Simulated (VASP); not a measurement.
Set up this calculation in VASP 6.6.1, as the native input.

| Quantity | Value |
| --- | --- |
| Task | density of states |
| Functional | PBE |
| Potentials or basis | VASP PAW PBE potentials, release 64 (Yb, Se) |
| Cutoff | 520 eV |
| k mesh | 6 × 6 × 6 |
| Occupations | gaussian, width 0.05 eV |
| Spin | no spin polarisation |
| Dipole correction | no |
| k mesh for the DOS | 9 × 9 × 9 |
| Occupations for the DOS | tetrahedron |
| Further INCAR settings | ALGO = Normal; EDIFF = 1e-06; NBANDS = 22 |

The system is YbSe.

```
Yb Se
1.0
     0.00000    2.93350    2.93350
     2.93350    0.00000    2.93350
     2.93350    2.93350    0.00000
Yb Se
1 1
Direct
  0.50000 0.50000 0.50000
  0.00000 0.00000 0.00000
```

The cell was built by a generator and isn't the measured one.

One way to write it, as run:

POSCAR

```
YbSe
1.0
    0.0000000000      2.9334997610      2.9334997610
    2.9334997610      0.0000000000      2.9334997610
    2.9334997610      2.9334997610      0.0000000000
Yb Se
1 1
Direct
    0.5000000000      0.5000000000      0.5000000000
    0.0000000000      0.0000000000      0.0000000000
```

INCAR.step1

```
PREC     = Accurate       # precision mode
ENCUT    = 520            # plane-wave cutoff, eV
EDIFF    = 1E-6           # SCF threshold, eV
ISMEAR   = 0              # smearing method
SIGMA    = 0.05           # smearing width, eV
LREAL    = F              # projectors in reciprocal space
LASPH    = T              # aspherical terms in the spheres
NELM     = 60             # most SCF steps
ALGO     = Normal         # electronic algorithm
ISIF     = 2              # what is computed and relaxed
LWAVE    = F              # write WAVECAR
LCHARG   = T              # write CHGCAR
LMAXMIX  = 6              # l up to which the mixer works
GGA      = PE             # functional
NBANDS   = 22             # bands
```

KPOINTS.step1

```
Automatic mesh
0
Gamma
  6 6 6
```

INCAR.step2

```
PREC     = Accurate       # precision mode
ENCUT    = 520            # plane-wave cutoff, eV
EDIFF    = 1E-6           # SCF threshold, eV
ISMEAR   = -5             # smearing method
SIGMA    = 0.05           # smearing width, eV
LREAL    = F              # projectors in reciprocal space
LASPH    = T              # aspherical terms in the spheres
NELM     = 60             # most SCF steps
ALGO     = Normal         # electronic algorithm
ISIF     = 2              # what is computed and relaxed
LWAVE    = F              # write WAVECAR
LCHARG   = F              # write CHGCAR
LMAXMIX  = 6              # l up to which the mixer works
GGA      = PE             # functional
LORBIT   = 11             # projections on sites
NBANDS   = 22             # bands
NEDOS    = 2001           # points of the DOS
ICHARG   = 11             # starting density
```

KPOINTS.step2

```
Automatic mesh
0
Gamma
  9 9 9
```

Potentials or basis: VASP PAW PBE potentials, release 64 (Yb, Se).

Run with:

```bash
$ cat potpaw_PBE.64/Yb/POTCAR potpaw_PBE.64/Se/POTCAR > POTCAR
$ cp INCAR.step1 INCAR
$ cp KPOINTS.step1 KPOINTS
$ mpirun -np 1 vasp_std > vasp.out
$ cp INCAR.step2 INCAR
$ cp KPOINTS.step2 KPOINTS
$ mpirun -np 1 vasp_std > vasp.out
```

Results of the run:

```
Valence electrons inside the program's atomic spheres : Yb 22.15; Se 3.93
```

Caveat: without U or exact exchange the f levels are misplaced, which can shift volumes.

It took 48 s on 1 thread of Intel(R) Xeon(R) Platinum 8375C CPU @ 2.90GHz (Ice Lake), with other jobs on the host, peak memory 0.2 GiB.
